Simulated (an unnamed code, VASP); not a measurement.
# Al (100) in two plane-wave programs

Aim: how closely do two programs agree when they are given the same cell, functional and k mesh? The cell is taken from a series of runs on this material, whose earlier steps may have relaxed, scaled, displaced or heated it; both programs get it as it stands.

Main program and level: unnamed code; plane waves, with VASP 6.6.1 beside it; PBE.

## Step 1: The starting structure

The cell holds 10 atoms: 10 Al. Its edges and angles: a = 2.864 Å, b = 2.864 Å, c = 32.225 Å, α = 90.0°, β = 90.0°, γ = 90.0°. Vacuum lies along c.

As a file:

```xyz
10
Lattice="2.8638 0.0000 0.0000 0.0000 2.8638 0.0000 0.0000 0.0000 32.2250" Properties=species:S:1:pos:R:3
Al    1.4319    1.4319    7.0000
Al    0.0000    0.0000    9.0250
Al    1.4319    1.4319   11.0500
Al    0.0000    0.0000   13.0750
Al    1.4319    1.4319   15.1000
Al    0.0000    0.0000   17.1354
Al    1.4319    1.4319   19.1374
Al    0.0000    0.0000   21.1731
Al    1.4319    1.4319   23.1986
Al    0.0000    0.0000   25.2400
```

## Step 2: VASP: single point, PBE

With cell and atoms fixed, the geometry can't cause a difference; cores, projectors, grids and the points listed under the comparison can.

Lines of VASP's logs that name or quote its potential files are left out.

INCAR reads:

```
SYSTEM = Al
PREC = Accurate
ENCUT = 400
EDIFF = 1E-06
NELM = 120
ISMEAR = -1
SIGMA = 0.1
LREAL = .FALSE.
ALGO = Normal
GGA = PE
NBANDS = 25
LORBIT = 11
LWAVE = .FALSE.
LCHARG = .FALSE.
ISIF = 2
LDIPOL = .TRUE.
IDIPOL = 3
DIPOL = 0.5 0.5 0.5
LVHAR = .TRUE.
LASPH = .TRUE.
GGA_COMPAT = .FALSE.
NELMDL = -8
KPAR = 2
```

POSCAR reads:

```
Al
1.0
    2.8637824638      0.0000000000      0.0000000000
    0.0000000000      2.8637824638      0.0000000000
    0.0000000000      0.0000000000     32.2250000000
Al
10
Direct
    0.5000000000      0.5000000000      0.2172226532
    0.0000000000      0.0000000000      0.2800620636
    0.5000000000      0.5000000000      0.3429014740
    0.0000000000      0.0000000000      0.4057408844
    0.5000000000      0.5000000000      0.4685802948
    0.0000000000      0.0000000000      0.5317428410
    0.5000000000      0.5000000000      0.5938691997
    0.0000000000      0.0000000000      0.6570396514
    0.5000000000      0.5000000000      0.7198942761
    0.0000000000      0.0000000000      0.7832423151
```

KPOINTS reads:

```
Automatic mesh
0
Gamma
11 11 1
0 0 0
```

PAW data sets: Al (PBE family, release 64).

Command:

```console
> mpirun -np 2 vasp_std
```

Numbers of over 12 decimals in the logs are rounded to 6 here.

The program printed:

```text
[banner, memory and clock lines left out]
running    2 mpi-ranks, on    1 nodes
 distrk:  each k-point on    1 cores,    2 groups
 distr:  one band on    1 cores,    1 groups

 POSCAR found type information on POSCAR Al
 POSCAR found :  1 types and      10 ions
 LDA part: xc-table for (Slater+PW92), standard interpolation
 POSCAR, INCAR and KPOINTS ok, starting setup
 FFT: planning ... GRIDC
 FFT: planning ... GRID_SOFT
 FFT: planning ... GRID
 WAVECAR not read
 entering main loop
       N       E                     dE             d eps       ncg     rms          rms(c)
DAV:   1     0.508364049016E+02    0.50836E+02   -0.85387E+03  1050   0.739E+02
DAV:   2    -0.326717075933E+02   -0.83508E+02   -0.76205E+02  1324   0.127E+02
DAV:   3    -0.372933539152E+02   -0.46216E+01   -0.43332E+01  1532   0.271E+01
DAV:   4    -0.374838644009E+02   -0.19051E+00   -0.18848E+00  1612   0.611E+00
DAV:   5    -0.374890861394E+02   -0.52217E-02   -0.52135E-02  1642   0.103E+00
DAV:   6    -0.374893511414E+02   -0.26500E-03   -0.26490E-03  1740   0.208E-01
DAV:   7    -0.374893563452E+02   -0.52037E-05   -0.52030E-05  1584   0.305E-02
DAV:   8    -0.374893566263E+02   -0.28112E-06   -0.28125E-06  1332   0.637E-03    0.429E+00
DAV:   9    -0.399624302690E+02   -0.24731E+01   -0.13319E+01  1568   0.164E+01    0.482E+00
DAV:  10    -0.370108126193E+02    0.29516E+01   -0.17277E+01  1535   0.166E+01    0.265E+00
DAV:  11    -0.459469037877E+02   -0.89361E+01   -0.39974E+01  1810   0.275E+01    0.698E+00
DAV:  12    -0.365072852186E+02    0.94396E+01   -0.25890E+01  1747   0.186E+01    0.107E+00
DAV:  13    -0.365665647988E+02   -0.59280E-01   -0.15032E+00  1360   0.336E+00    0.426E-01
DAV:  14    -0.365707382689E+02   -0.41735E-02   -0.61183E-02  1393   0.106E+00    0.354E-01
[...]
DAV:  23    -0.365666274724E+02   -0.13570E-03   -0.31954E-05  1182   0.160E-02    0.507E-03
DAV:  24    -0.365666884834E+02   -0.61011E-04   -0.52819E-06  1188   0.712E-03    0.353E-03
DAV:  25    -0.365667984804E+02   -0.11000E-03   -0.50705E-06  1005   0.620E-03    0.277E-03
DAV:  26    -0.365668156004E+02   -0.17120E-04   -0.48040E-07   923   0.251E-03    0.200E-03
DAV:  27    -0.365668333059E+02   -0.17706E-04   -0.71630E-07   888   0.215E-03    0.866E-04
DAV:  28    -0.365668383062E+02   -0.50003E-05   -0.15377E-07   818   0.125E-03    0.647E-04
DAV:  29    -0.365668394690E+02   -0.11628E-05   -0.41864E-08   761   0.690E-04    0.385E-04
DAV:  30    -0.365668397913E+02   -0.32234E-06   -0.12137E-08   754   0.456E-04
   1 F= -.36566840E+02 E0= -.36492074E+02  d E =-.149531E+00
```

OUTCAR, selected parts (step 2):

```text
ion  position               nearest neighbor table
   1  0.500  0.500  0.217-   2 2.86   2 2.86   2 2.86   2 2.86
   2  0.000  0.000  0.280-   1 2.86   3 2.86   1 2.86   3 2.86   1 2.86   3 2.86   1 2.86   3 2.86

  LATTYP: Found a simple tetragonal cell.
 ALAT       =     2.8637824638
 C/A-ratio  =    11.2526005056

 Subroutine GETGRP returns: Found  8 space group operations
 (whereof  8 operations were pure point group operations)

The static configuration has the point symmetry C_4v.

 Found     21 irreducible k-points:

   k-points           NKPTS =     21   k-points in BZ     NKDIM =     21   number of bands    NBANDS=     25

   dimension x,y,z NGX =    20 NGY =   20 NGZ =  210
   dimension x,y,z NGXF=    40 NGYF=   40 NGZF=  420

   ENCUT  =  400.0 eV  29.40 Ry    5.42 a.u.   4.67  4.67 52.55*2*pi/ulx,y,z

   NELECT =      30.0000    total number of electrons

 k-points in reciprocal lattice and weights: Automatic mesh
   0.00000000  0.00000000  0.00000000       0.008
   0.09090909  0.00000000  0.00000000       0.033
   0.18181818  0.00000000  0.00000000       0.033
   0.27272727  0.00000000  0.00000000       0.033
   0.36363636  0.00000000  0.00000000       0.033
   0.45454545  0.00000000  0.00000000       0.033
   0.09090909  0.09090909  0.00000000       0.033
   0.18181818  0.09090909  0.00000000       0.066
   0.27272727  0.09090909  0.00000000       0.066
[...]
0.45454545  0.36363636  0.00000000       0.066
   0.45454545  0.45454545  0.00000000       0.033

 dipolmoment           0.000000      0.000000     -0.000284 electrons x Angstroem

 average (electrostatic) potential at core
       1 -77.2002       2 -77.1804       3 -77.2152       4 -77.2051       5 -77.2040
       6 -77.1996       7 -77.2042       8 -77.2154       9 -77.1830      10 -77.2050

 E-fermi :   3.4509

 k-point     1 :       0.0000    0.0000    0.0000
  band No.  band energies     occupation
    ...
      8      -2.5226      2.00000
      9      -1.2413      2.00000
     10       0.2339      2.00000
     11       1.0393      2.00000
     12       3.1240      1.92671
     13       4.6470      0.00001
     14       6.0624      0.00000
     15       7.0242      0.00000
     16       7.9095      0.00000
     17       8.1087      0.00000
    ...

 k-point     2 :       0.0909    0.0000    0.0000
  band No.  band energies     occupation
    ...
      8      -2.3782      2.00000
      9      -1.0980      2.00000
     10       0.3766      2.00000
     11       1.1773      2.00000
     12       3.2624      1.73642
     13       4.7801      0.00000
     14       6.1885      0.00000
     15       6.5161      0.00000
     16       6.7608      0.00000
     17       7.1565      0.00000
    ...

 k-point     3 :       0.1818    0.0000    0.0000
  band No.  band energies     occupation
    ...
      7      -3.0973      2.00000
      8      -1.9459      2.00000
      9      -0.6693      2.00000
     10       0.8024      2.00000
     11       1.5905      2.00000
     12       3.5979      0.37403
     13       4.1103      0.00273
     14       4.2156      0.00096
     15       4.6360      0.00001
     16       5.1474      0.00000
    ...

  Total       -2.0685630     -2.0685630      0.0031692      0.0000000      0.0000000     -0.0000000
  in kB      -12.5402546    -12.5402546      0.0192124      0.0000000      0.0000000     -0.0000000
  external PRESSURE =      -8.3537656 kB  Pullay stress =       0.0000000 kB

  energy-cutoff  :      400.00
  volume of cell :      264.29
      direct lattice vectors                 reciprocal lattice vectors
     2.863782464  0.000000000  0.000000000     0.349188534  0.000000000  0.000000000
     0.000000000  2.863782464  0.000000000     0.000000000  0.349188534  0.000000000
     0.000000000  0.000000000 32.225000000     0.000000000  0.000000000  0.031031808

 POSITION                                       TOTAL-FORCE (eV/Angst)
 -----------------------------------------------------------------------------------
      1.43189      1.43189      7.00000        -0.000000     -0.000000     -0.042252
      0.00000      0.00000      9.02500         0.000000     -0.000000      0.031327
      1.43189      1.43189     11.05000        -0.000000     -0.000000     -0.012224
      0.00000      0.00000     13.07500        -0.000000     -0.000000      0.086837
      1.43189      1.43189     15.10000        -0.000000     -0.000000     -0.063458
      0.00000      0.00000     17.13541        -0.000000     -0.000000     -0.001150
      1.43189      1.43189     19.13743        -0.000000      0.000000      0.000637
      0.00000      0.00000     21.17310        -0.000000     -0.000000     -0.000141
      1.43189      1.43189     23.19859        -0.000000      0.000000     -0.000428
      0.00000      0.00000     25.23998        -0.000000     -0.000000      0.000852
 -----------------------------------------------------------------------------------
    total drift:                                0.000000      0.000000      0.000022

  FREE ENERGIE OF THE ION-ELECTRON SYSTEM (eV)
  ---------------------------------------------------
  free  energy   TOTEN  =       -36.5668397913 eV

  energy  without entropy=      -36.4173089765  energy(sigma->0) =      -36.49207438

 vacuum level on the upper side and lower side of the slab         7.709         7.715

 total charge
# of ion       s       p       d       tot
------------------------------------------
    1        0.469   0.292   0.000   0.761
    2        0.429   0.338   0.000   0.767
    3        0.430   0.335   0.000   0.766
    4        0.430   0.336   0.000   0.766
    5        0.430   0.336   0.000   0.766
    6        0.430   0.338   0.000   0.768
    7        0.430   0.337   0.000   0.767
    8        0.430   0.335   0.000   0.765
    9        0.430   0.337   0.000   0.766
   10        0.469   0.291   0.000   0.760
--------------------------------------------------
tot          4.377   3.275   0.000   7.653

[... 3 further parts left out ...]
```

## Step 3: unnamed code: single point, PBE

The unnamed code runs on its PAW soft_1 files.

The same cell, functional, mesh and smearing now go to the unnamed code, which takes its cutoff from its data sets.

input.yaml reads:

```yaml
crystal:
  lattice:
    - [2.8637824638, 0.0, 0.0]
    - [0.0, 2.8637824638, 0.0]
    - [0.0, 0.0, 32.225]
  atoms:
    - { symbol: Al, position: [0.5, 0.5, 0.2172226532] }
    - { symbol: Al, position: [0.0, 0.0, 0.2800620636] }
    - { symbol: Al, position: [0.5, 0.5, 0.342901474] }
    - { symbol: Al, position: [0.0, 0.0, 0.4057408844] }
    - { symbol: Al, position: [0.5, 0.5, 0.4685802948] }
    - { symbol: Al, position: [0.0, 0.0, 0.531742841] }
    - { symbol: Al, position: [0.5, 0.5, 0.5938691997] }
    - { symbol: Al, position: [0.0, 0.0, 0.6570396514] }
    - { symbol: Al, position: [0.5, 0.5, 0.7198942761] }
    - { symbol: Al, position: [0.0, 0.0, 0.7832423151] }
kpoints:
  mp_grid: { grid: [11, 11, 1] }
hamiltonian:
  xc: pbe
  pseudopotentials: { kind: paw, paw: { folder: soft_1 } }
scf:
  occupations: { method: fermi_dirac, width: 0.1 }
efield:
  axis: 3
  dipole_correction: true
  ramp_width: 0.05
output:
  forces: true
  write_potential: true
  write_density: true
  volumetric_format: npy
```

Command:

```console
> dft run input.yaml --threads 4 --pin off --max-ram 8192MiB --backend cpu --events-out ev --progress --plain --runs-dir out
```

The program printed:

```text
Engine: dft, aarch64-unknown-linux-gnu
Pseudopotentials: kind: paw
Pseudopotential: Al, paw, valence charge 3, recommended cutoff 420 eV (normal), soft_1/Al.paw
Functional definition: PBE
  parameter kappa = 0.804
  parameter beta = 0.066725
  exchange = pbe_x(kappa = kappa, mu = beta*pi^2/3)
  correlation = pbe_c(beta = beta)
Crystal: 10 atoms, lattice volume = 264.285 Å³
Basis set: ecut = 420 eV, 5167 PW (Γ), exchange–correlation on 40×40×432 points (8 copies of the dense FFT grid, shifted against one another)
Bands: 25, of which v1, the nominal top of the filled ones, is band 15 counted from 1 (14 counted from 0)
Symmetry: 8 space group operations
Space group: P4mm (ITA 99), of the structure as read, at distance tolerance 6.4e-5 Å
k-points: 21 of 121
Non-local potential: Al, projectors of the file, l = 0: 2, l = 1: 2, l = 2: 1
PAW form: soft (Blöchl's): semilocal exchange-correlation on the pseudo side does not see the compensation charge
PAW one-centre angular grid: Al, 110 points (default); XC on 64 Gauss nodes
Initial density: superposition of atomic densities (neutral atoms: chi_scale 0, normalization atom)
Initial wavefunctions: pseudopotential atomic-orbital guess
Functional: x = pbe(κ = 0.804, μ = 0.219515), c = pbe(β = 0.066725)
SCF iter   1: F=—  HF=-5375.099364 eV  |F-HF|=—  |Δ(HF+E_count)|=         —  Δρ=2.01e-2  dr2=1.40e1  ethr=3.10e-3  p=0.000 e·Å  D=2.82e-9 V/Å  ΔV_dip=-0.00 eV  dr2_dipole=3.65e-3  V_vac-E_F(+/−)=6.73/6.73 eV  ⟨swp⟩=9.1  Hψ=3354  notcnv=0  defer=2
efield: sawtooth ramp at fractional position 0.9752 (placed from the atoms, in the widest stretch of the axis that holds none; the zero of the levels goes with the place), width 0.0500; the density the first Hamiltonian is built on has a dipole p = 0.000 e·Å; the dipole correction subtracts the counter field D = 2.82e-9 V/Å, which shifts the + side's vacuum level by -0.00 eV against the − side's; the planar-averaged density in the ramp window peaks in size at 4.6e-6 e/Å³
preconditioner: auto → LDOS  [metal: Δε(μ)=0.050 eV  Ē_g=6.817 eV  σ=0.100 eV  W_gap=0.12  n_scr=18 (ndim 8)  ℏωp=12.5 eV  f_vac=0.282  D(μ)=4.37/eV (n_scr^D=16)  β→1.0]
SCF iter   2: F=—  HF=-5374.152153 eV  |F-HF|=—  |Δ(HF+E_count)|=   9.47e-1  Δρ=7.17e-3  dr2=3.84e-1  ethr=3.10e-3  p=-0.001 e·Å  D=-4.97e-4 V/Å  ΔV_dip=0.02 eV  dr2_dipole=4.12e-5  V_vac-E_F(+/−)=4.05/4.03 eV  ⟨swp⟩=4.9  Hψ=1375  notcnv=0  defer=19
SCF iter   3: F=—  HF=-5374.146510 eV  |F-HF|=—  |Δ(HF+E_count)|=   5.64e-3  Δρ=1.88e-3  dr2=3.98e-2  ethr=1.28e-3  p=0.000 e·Å  D=1.78e-4 V/Å  ΔV_dip=-0.01 eV  dr2_dipole=1.54e-4  V_vac-E_F(+/−)=4.43/4.43 eV  ⟨swp⟩=3.5  Hψ=965  notcnv=0  defer=20
SCF iter   4: F=—  HF=-5374.141171 eV  |F-HF|=—  |Δ(HF+E_count)|=   5.34e-3  Δρ=3.84e-4  dr2=1.12e-3  ethr=1.33e-4  p=0.000 e·Å  D=9.13e-5 V/Å  ΔV_dip=-0.00 eV  dr2_dipole=1.84e-5  V_vac-E_F(+/−)=4.29/4.30 eV  ⟨swp⟩=2.9  Hψ=934  notcnv=0  defer=13
SCF iter   5: F=—  HF=-5374.141352 eV  |F-HF|=—  |Δ(HF+E_count)|=   1.81e-4  Δρ=1.03e-4  dr2=7.98e-5  ethr=3.74e-6  p=0.000 e·Å  D=1.90e-4 V/Å  ΔV_dip=-0.01 eV  dr2_dipole=2.63e-6  V_vac-E_F(+/−)=4.27/4.27 eV  ⟨swp⟩=2.3  Hψ=812  notcnv=0  defer=13
SCF iter   6: F=—  HF=-5374.141292 eV  |F-HF|=—  |Δ(HF+E_count)|=   6.01e-5  Δρ=1.36e-5  dr2=4.02e-6  ethr=2.66e-7  p=0.000 e·Å  D=1.87e-4 V/Å  ΔV_dip=-0.01 eV  dr2_dipole=3.36e-8  V_vac-E_F(+/−)=4.26/4.27 eV  ⟨swp⟩=2.4  Hψ=830  notcnv=0  defer=13
SCF iter   7: F=—  HF=-5374.141292 eV  |F-HF|=—  |Δ(HF+E_count)|=   3.56e-7  Δρ=4.39e-6  dr2=2.00e-7  ethr=1.34e-8  p=0.000 e·Å  D=1.93e-4 V/Å  ΔV_dip=-0.01 eV  dr2_dipole=3.15e-10  V_vac-E_F(+/−)=4.26/4.26 eV  ⟨swp⟩=2.1  Hψ=764  notcnv=0  defer=13
SCF iter   8: F=-5374.141292 eV  HF=-5374.141292 eV  |F-HF|=1.95e-8  |Δ(HF+E_count)|=   7.91e-8  Δρ=1.21e-6  dr2=2.56e-8  ethr=3.33e-10  p=0.000 e·Å  D=1.91e-4 V/Å  ΔV_dip=-0.01 eV  dr2_dipole=8.02e-10  V_vac-E_F(+/−)=4.26/4.26 eV  ⟨swp⟩=21.5  Hψ=5062  notcnv=0
SCF 1 converged in 8 iterations: F = -5374.141292 eV  dr2 = 2.56e-8
  greatest PAW one-centre occupation: 0.478 electrons in one spin orbital (limit 2), on the Al atom at site 9 (counted from 0), in its partial waves of l = 0
WARN: The output density's exchange-correlation potential varies sharply where the density is thin. Do not read a vacuum level from v_tot or v_xc, or from such a field of the output density. On a cell that repeats whose density bears no net charge and no dipole along the vacuum's axis use v_es (v_loc + v_h of the components); under efield.dipole_correction with no amplitude use v_es + v_field, which holds any externa [...]
SCF converged after 8 iterations
Free energy (F): -5374.141292 eV
Harris-Foulkes:  -5374.141292 eV  (|F-HF|=1.95e-8)
Internal energy: -5373.991602 eV  (E = F + TS)
E sigma→0 (E₀):  -5374.066447 eV
Entropy (-TS):   -0.149690 eV (-14.969 meV/atom)
Fermi energy:    3.408906 eV
Dipole field:    D = 0.000158 V/Å  (p = 0.000231 e·Å, saw-weighted, corrected)
Work function:   Φ+ = 4.2566 eV   Φ− = 4.2617 eV
Levels:          The Fermi level and band energies are counted from a zero that moves with the ramp; work functions are not
--- Per-component energies (eV) ---
  E_band       = -25.936541
  E_kinetic    = 219.187377
  E_local      = -7247.397968  (includes V_loc(G=0)·N_el)
  E_nonlocal   = 100.370995
  E_hartree    = 3611.898466
  E_xc         = -373.469110
  E_vxc        = -287.110530  (∫ρ·V_xc dr)
  E_paw        = -4693.823153  (= ΣΔE_a)
  E_vpaw       = -34.793423  (= ΣTr[D̂ρ^β])
  E_aug_tail   = -0.000020  (compensation charges beyond the density's cutoff)
  E_efield     = 0.000000  (sawtooth field / dipole correction)
  E_vefield    = 0.000031  (∫n·V_field dr)
  E_ewald      = 3009.241812
  E_smearing   = -0.149690  (= −TS)
  E_closure    = 0.000000  (closes the sum)
  Σ components = -5374.141292   (vs F -5374.141292, Δ=0.00e0)
--- Forces (eV/Å), atoms counted from 1 ---
  atom   1  Al    -0.00000000     0.00000000    -0.04211414
  atom   2  Al     0.00000000     0.00000000     0.03108254
  atom   3  Al    -0.00000000     0.00000000    -0.01231576
  atom   4  Al     0.00000000     0.00000000     0.08661335
  atom   5  Al    -0.00000000     0.00000000    -0.06354899
  atom   6  Al     0.00000000     0.00000000    -0.00105584
  atom   7  Al    -0.00000000     0.00000000     0.00086031
  atom   8  Al     0.00000000     0.00000000    -0.00007568
  atom   9  Al    -0.00000000     0.00000000    -0.00013389
  atom  10  Al     0.00000000     0.00000000     0.00068558
  max |Σ_I F_I| component: 2.53e-6 eV/Å
--- Band table (eV; the first three rows and the last of 21) ---
  k-point 0: bands = [... 11 lower, 3.0812, 4.6022, 6.0155, 6.9771, 7.8589, 8.0661, 8.6891, 8.9462, ... 6 higher]
  k-point 1: bands = [... 11 lower, 3.2195, 4.7351, 6.1411, 6.4681, 6.7120, 7.1066, 7.1218, 7.6098, ... 6 higher]
  k-point 2: bands = [... 11 lower, 3.5543, 4.0688, 4.1720, 4.5915, 5.1024, 5.2413, 5.8274, 6.6088, ... 6 higher]
  k-point 20: bands = [... 11 lower, 2.2753, 2.4828, 2.6421, 2.9690, 3.0852, 3.2197, 3.2877, 3.3959, ... 6 higher]
```

Run time: 4.1 s. Hardware: 4 threads of Arm Neoverse V2, shared host; peak memory 0.53 GiB.

## Step 4: Side by side

Known differences besides the potentials themselves: the cutoff is 420 eV in the unnamed code and 400 eV in VASP. Total energies have different zeros and are not compared.

The two programs side by side:

```csv
quantity,unnamed code,VASP,difference
"work function, lower of the two faces (eV)",4.26,4.26,0.00
"work function, higher of the two faces (eV)",4.26,4.26,0.00
```

Forces (eV/Å; atoms numbered as in POSCAR):

```
atom       unnamed x, y, z          VASP x, y, z
 Al1  0.000, 0.000, -0.042  0.000, 0.000, -0.042
 Al2   0.000, 0.000, 0.031   0.000, 0.000, 0.031
 Al3  0.000, 0.000, -0.012  0.000, 0.000, -0.012
 Al4   0.000, 0.000, 0.087   0.000, 0.000, 0.087
 Al5  0.000, 0.000, -0.064  0.000, 0.000, -0.063
 Al6  0.000, 0.000, -0.001  0.000, 0.000, -0.001
 Al7   0.000, 0.000, 0.001   0.000, 0.000, 0.001
 Al8   0.000, 0.000, 0.000   0.000, 0.000, 0.000
 Al9   0.000, 0.000, 0.000   0.000, 0.000, 0.000
Al10   0.000, 0.000, 0.001   0.000, 0.000, 0.001
```

The forces differ by 0.1 meV/Å r.m.s., which is 0.5 % of the r.m.s. force of 0.022 eV/Å (both taken over all components). Where the cell holds vacuum, a pressure given here is an average over it and none of the material.

## Step 5: Summary of results

| Property | Result |
| --- | --- |
| difference in work function, higher of the two faces (single point, PBE) | -0.0023 eV |

What this shows: The difference in work function, higher of the two faces is -0.0023 eV (single point, PBE). Such differences can come from data sets, numerical settings and the points named under the comparisons, not from the functional's error against experiment.

[Lines on the potential files, build, host, timing and source positions are cut from VASP's logs without a mark.]

[Logs are printed without paths, hosts, clocks, repeated set-up lines and the standing remarks that a program may print on its own settings, such as how far it seeks lower states.]

[Hosts, paths, dates, database ids (printed as entryN), source tags and the programs' standing remarks are cut or masked in the printed files.]

[VASP runs that did not converge can be left out without a line of their own.]
